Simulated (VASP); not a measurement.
PbI₂ (1T layered) relaxed at rising pressure, in one space group throughout; other phases were not tried. The pressures are those reached. These are LDA (Ceperley-Alder, Perdew-Zunger), VASP's LDA PAW potentials (set 64) (plane waves; VASP 6.6.1) values and carry that method's errors.

```csv
P (GPa),V (Å³/atom),k-mesh
0.02,39.170,6×6×4
4.97,33.175,6×6×4
10.04,30.129,7×7×4
19.98,26.057,10×10×5
29.99,23.646,10×10×5
```

A change of mesh leaves a small step in the series.

Q: Fit an equation of state and predict the volume at 44.99 GPa.

A: Least squares on the third-order Birch-Murnaghan form, P = (3B0/2)(y⁷ − y⁵)[1 + (3/4)(B′ − 4)(y² − 1)] with y = (V0/V)^(1/3), gives V0 = 39.148 Å³/atom, B0 = 23 GPa and B′ = 3.8, and so 21.179 Å³/atom. The run gave 20.601 Å³/atom, -2.7 % from the fit.

Pressures at which the relaxation failed are left out.

The compound is PbI2 in the 1T layered structure.
